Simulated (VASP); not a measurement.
# CdAgBr3 (Pm-3m) in VASP: single point with LDA

Aim: the single point of CdAgBr3 with LDA.

Program: VASP 6.6.1. These are calculated values, not measurements. Logs are shortened: lines on timing, memory, paths and dates and some standing lists are left out, and cuts for length are marked.

## Step 1: The cell of the first run

Symmetry: Pm-3m, No. 221, cubic system. Conventional cell: a = 5.645 Å, b = 5.645 Å, c = 5.645 Å, α = 90.00°, β = 90.00°, γ = 90.00°. Ag (site symmetry m-3m) has 12 Br at 3.99 Å and 8 Cd at 4.89 Å within 5.2 Å. Within 3.7 Å of Cd (site symmetry m-3m) lie 6 Br at 2.82 Å. Br (site symmetry 4/mmm) has 2 Cd at 2.82 Å within 3.7 Å.

## Step 2: Single point, LDA

Input file INCAR:

```
SYSTEM = CdAgBr3
PREC = Accurate
ENCUT = 520
EDIFF = 1E-7
ISMEAR = 0
SIGMA = 0.1
LREAL = .False.
LASPH = .True.
NELM = 60
ALGO = Normal
ISIF = 2
LWAVE = .False.
LCHARG = .False.
NBANDS = 30
```

Input file KPOINTS:

```
Automatic mesh
0
Gamma
  4 4 4
  0 0 0
```

Input file POSCAR:

```
CdAgBr3
1.0
    5.6454000000      0.0000000000      0.0000000000
    0.0000000000      5.6454000000      0.0000000000
    0.0000000000      0.0000000000      5.6454000000
Ag Cd Br
1 1 3
Direct
    0.0000000000      0.0000000000      0.0000000000
    0.5000000000      0.5000000000      0.5000000000
    0.5000000000      0.5000000000      0.0000000000
    0.5000000000      0.0000000000      0.5000000000
    0.0000000000      0.5000000000      0.5000000000
```

Potentials or basis: VASP PAW LDA potentials, release 64 (Ag, Cd, Br).

On the command line:

```
> cat potpaw_LDA.64/Ag/POTCAR potpaw_LDA.64/Cd/POTCAR potpaw_LDA.64/Br/POTCAR > POTCAR
> mpirun -np 1 vasp_std > vasp.out
```

OUTCAR:

```text
SYSTEM = CdAgBr3
   PREC = Accurate
   ENCUT = 520
   EDIFF = 1E-7
   ISMEAR = 0
   LREAL = .False.
   LASPH = .True.
   NELM = 60
   ISIF = 2

 ion  position               nearest neighbor table
   1  0.000  0.000  0.000-
   2  0.500  0.500  0.500-   3 2.82   4 2.82   5 2.82   3 2.82   4 2.82   5 2.82
   3  0.500  0.500  0.000-   2 2.82   2 2.82
   4  0.500  0.000  0.500-   2 2.82   2 2.82
   5  0.000  0.500  0.500-   2 2.82   2 2.82

  LATTYP: Found a simple cubic cell.
 ALAT       =     5.6454000000

  Lattice vectors:

 A1 = (   5.6454000000,   0.0000000000,   0.0000000000)
 A2 = (   0.0000000000,   5.6454000000,   0.0000000000)
 A3 = (   0.0000000000,   0.0000000000,   5.6454000000)

Analysis of symmetry for initial positions (statically):
=====================================================================
 Subroutine PRICEL returns:
 Original cell was already a primitive cell.

 Routine SETGRP: Setting up the symmetry group for a
 simple cubic supercell.

 Subroutine GETGRP returns: Found 48 space group operations
 (whereof 48 operations were pure point group operations)
 out of a pool of 48 trial point group operations.

The static configuration has the point symmetry O_h .

Analysis of symmetry for dynamics (positions and initial velocities):
=====================================================================
 Subroutine PRICEL returns:
 Original cell was already a primitive cell.

 Routine SETGRP: Setting up the symmetry group for a
 simple cubic supercell.

 Subroutine GETGRP returns: Found 48 space group operations
 (whereof 48 operations were pure point group operations)
 out of a pool of 48 trial point group operations.

The dynamic configuration has the point symmetry O_h .

 Subroutine INISYM returns: Found 48 space group operations
 (whereof 48 operations are pure point group operations),
 and found     1 'primitive' translations

----------------------------------------------------------------------------------------

                                     Primitive cell

  volume of cell :     179.9220

  direct lattice vectors                    reciprocal lattice vectors
     5.645400000  0.000000000  0.000000000     0.177135367  0.000000000  0.000000000
     0.000000000  5.645400000  0.000000000     0.000000000  0.177135367  0.000000000
     0.000000000  0.000000000  5.645400000     0.000000000  0.000000000  0.177135367

  length of vectors
[... 73 lines left out ...]
   EDIFF  = 0.1E-06   stopping-criterion for ELM
   LREAL  =      F    real-space projection
   EDIFFG = 0.1E-05   stopping-criterion for IOM
   NSW    =      0    number of steps for IOM
   IBRION =     -1    ionic relax: 0-MD 1-quasi-New 2-CG
   NFREE  =      0    steps in history (QN), initial steepest desc. (CG)
   ISIF   =      2    stress and relaxation
   ISYM   =      2    0-nonsym 1-usesym 2-fastsym
   POTIM  = 0.5000    time-step for ionic-motion
   TEBEG  =    0.0;   TEEND  =   0.0 temperature during run
   PSTRESS=    0.0 pullay stress
   NELECT =      44.0000    total number of electrons
   NUPDOWN=      -1.0000    fix difference up-down
   EMIN   =  10.00;   EMAX   =-10.00  energy-range for DOS
   EFERMI =   0.00;   METHOD = LEGACY
   ISMEAR =     0;   SIGMA  =   0.10  broadening in eV -4-tet -1-fermi 0-gaus
   EFERMI_NEDOS =   21; number of points for ismear=-14 and -15
   IALGO  =     38    algorithm
   IMIX   =      4    mixing-type and parameters
     AMIX     =   0.40;   BMIX     =  1.00
     AMIX_MAG =   1.60;   BMIX_MAG =  1.00
  volume/ion in A,a.u.               =      35.98       242.83
  Fermi-wavevector in a.u.,A,eV,Ry     =   1.023759  1.934624 14.260024  1.048082
  Thomas-Fermi vector in A             =   2.157510
   LORBIT       =      0    0 simple, 1 ext, 2 COOP (PROOUT), +10 PAW based schemes
   GGA     = CA    functional components
   LHFCALC =     F    Hartree Fock is set to
   AEXX    =    0.0000 exact exchange contribution
   IVDW    =     0    specifies the selected vdW correction
   LEPSILON=     F    determine dielectric tensor
   LRPA    =     F    only Hartree local field effects (RPA)
 non-spin polarized calculation
 Gauss-broadening in eV      SIGMA  =   0.10
  energy-cutoff  :      520.00
  volume of cell :      179.92
 maximum number of plane-waves:      4945
 NGX is ok and might be reduce to    42
   NGX = 21   NGY = 21   NGZ = 21

 number of electron      43.9999966 magnetization

 Free energy of the ion-electron system (eV)
  ---------------------------------------------------
  ext. energy  EPLUGINS =         0.00000000
  ---------------------------------------------------
  free energy    TOTEN  =       -11.55521937 eV

  energy without entropy =      -11.55462434  energy(sigma->0) =      -11.55492185

 E-fermi :  -0.7893     XC(G=0):  -8.2670

 val. band max:       -0.9681050844   @ k =   0.5000   0.5000   0.0000
 cond. band min:      -0.6759004013   @ k =   0.0000   0.0000   0.0000
 fundamental gap:      0.2922046830
 Fermi energy:        -0.7892509023

 k-point     1 :       0.0000    0.0000    0.0000
  band No.  band energies     occupation
      1     -14.3554      2.00000
      2     -13.9421      2.00000
      3     -13.9421      2.00000
      4      -8.0523      2.00000
      5      -8.0523      2.00000
      6      -8.0523      2.00000
[... 319 lines left out ...]
     29       5.6697      0.00000
     30       5.6697      0.00000

------------------------ aborting loop because EDIFF is reached ----------------------------------------

  FORCE on cell =-STRESS in cart. coord.  units (eV):
  Direction    XX          YY          ZZ          XY          YZ          ZX
  --------------------------------------------------------------------------------------
  -------------------------------------------------------------------------------------
  Total       -5.5302520     -5.5302520     -5.5302520      0.0000000     -0.0000000     -0.0000000
  in kB      -49.2460439    -49.2460439    -49.2460439      0.0000000     -0.0000000     -0.0000000
  external PRESSURE =     -49.2460439 kB  Pullay stress =       0.0000000 kB

 VOLUME and BASIS-vectors are now :
 -----------------------------------------------------------------------------
  energy-cutoff  :      520.00
  volume of cell :      179.92
      direct lattice vectors                 reciprocal lattice vectors
     5.645400000  0.000000000  0.000000000     0.177135367  0.000000000  0.000000000
     0.000000000  5.645400000  0.000000000     0.000000000  0.177135367  0.000000000
     0.000000000  0.000000000  5.645400000     0.000000000  0.000000000  0.177135367

 POSITION                                       TOTAL-FORCE (eV/Angst)
 -----------------------------------------------------------------------------------
      0.00000      0.00000      0.00000         0.000000      0.000000      0.000000
      2.82270      2.82270      2.82270         0.000000      0.000000      0.000000
      2.82270      2.82270      0.00000         0.000000      0.000000      0.000000
      2.82270      0.00000      2.82270         0.000000      0.000000      0.000000
      0.00000      2.82270      2.82270         0.000000      0.000000      0.000000
 -----------------------------------------------------------------------------------
    total drift:                                0.000000     -0.000000     -0.000000

  FREE ENERGIE OF THE ION-ELECTRON SYSTEM (eV)
  ---------------------------------------------------
  free  energy   TOTEN  =       -11.5552193713 eV

  energy  without entropy=      -11.5546243359  energy(sigma->0) =      -11.55492185
```

It took 43 s on 1 thread of AMD EPYC 7R43 (Zen 3), shared host; peak memory 0.2 GiB.

Results:

```yaml
Free_energy: -11.5552 eV
Pressure: -4.9 GPa
Band_gap_on_the_k_mesh: 0.29 eV, indirect (least direct gap 0.80 eV)
```

Levels at points of the mesh, in eV from the valence-band top:
| k point | band 19 | band 20 | band 21 | band 22 | band 23 | band 24 | band 25 | band 26 |
| --- | --- | --- | --- | --- | --- | --- | --- | --- |
| (0.00, 0.00, 0.00) | -0.59 | -0.50 | -0.50 | -0.50 | 0.29 | 0.75 | 7.03 | 7.03 |
| (0.50, 0.00, 0.00) | -0.83 | -0.65 | -0.46 | -0.46 | 1.87 | 3.09 | 4.54 | 6.23 |
| (0.50, 0.50, 0.00) | -0.69 | -0.69 | -0.18 | 0.00 | 1.86 | 4.67 | 5.45 | 5.45 |
| (0.50, 0.50, 0.50) | -0.17 | -0.01 | -0.01 | -0.01 | 1.05 | 5.16 | 5.16 | 5.16 |

A k mesh can miss the band edges.
